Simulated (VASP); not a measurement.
Set up this calculation in VASP 6.6.1, as the native input.

| Item | Value |
| --- | --- |
| Task | single point |
| Functional | PBE |
| Potentials or basis | VASP PAW PBE potentials, release 64 (Mg, Se) |
| Cutoff | 600 eV |
| k mesh | 4 × 4 × 1 |
| Occupations | gaussian, width 0.15 eV |
| Spin | no spin polarisation |
| Dipole correction | no |
| Further INCAR settings | ALGO = Normal; EDIFF = 1e-06; NBANDS = 26 |

The structure of MgSe lies in POSCAR:

```
MgSe
1.0
    3.8963817693      0.0000000000      0.0000000000
   -1.9481908846      3.3743655951      0.0000000000
    0.0000000000      0.0000000000     12.7681909253
Mg Se
4 4
Direct
    0.6666666667      0.3333333333      0.6237043151
    0.3333333333      0.6666666667      0.3762956849
    0.3333333333      0.6666666667      0.1237043151
    0.6666666667      0.3333333333      0.8762956849
    0.3333333333      0.6666666667      0.7500000000
    0.6666666667      0.3333333333      0.2500000000
    0.0000000000      0.0000000000      0.0000000000
    0.0000000000      0.0000000000      0.5000000000
```

The input as run:

INCAR

```
PREC     = Accurate       # precision mode
ENCUT    = 600            # plane-wave cutoff, eV
EDIFF    = 1E-6           # SCF threshold, eV
ISMEAR   = 0              # smearing method
SIGMA    = 0.15           # smearing width, eV
LREAL    = F              # projectors in reciprocal space
LASPH    = T              # aspherical terms in the spheres
NELM     = 120            # most SCF steps
ALGO     = Normal         # electronic algorithm
ISIF     = 2              # what is computed and relaxed
LWAVE    = F              # write WAVECAR
LCHARG   = F              # write CHGCAR
GGA      = PE             # functional
NBANDS   = 26             # bands
GGA_COMPAT= F
```

KPOINTS

```
regular mesh
0
Gamma
  4 4 1
```

Potentials or basis: VASP PAW PBE potentials, release 64 (Mg, Se).

Run with:

```bash
$ cat potpaw_PBE.64/Mg/POTCAR potpaw_PBE.64/Se/POTCAR > POTCAR
$ mpirun -np 1 vasp_std > vasp.out
```

It gave:

```yaml
Pressure: -0.1 GPa
Largest_force: 0.008 eV/Å
Band_gap_on_the_k_mesh: 2.14 eV, indirect (least direct gap 2.29 eV)
```

Caveat: the k points lie up to 0.49 Å⁻¹ apart.

Run time: 28 s on 1 thread of Intel(R) Xeon(R) Platinum 8375C CPU @ 2.90GHz (Ice Lake) (shared host), peak memory 0.31 GiB.
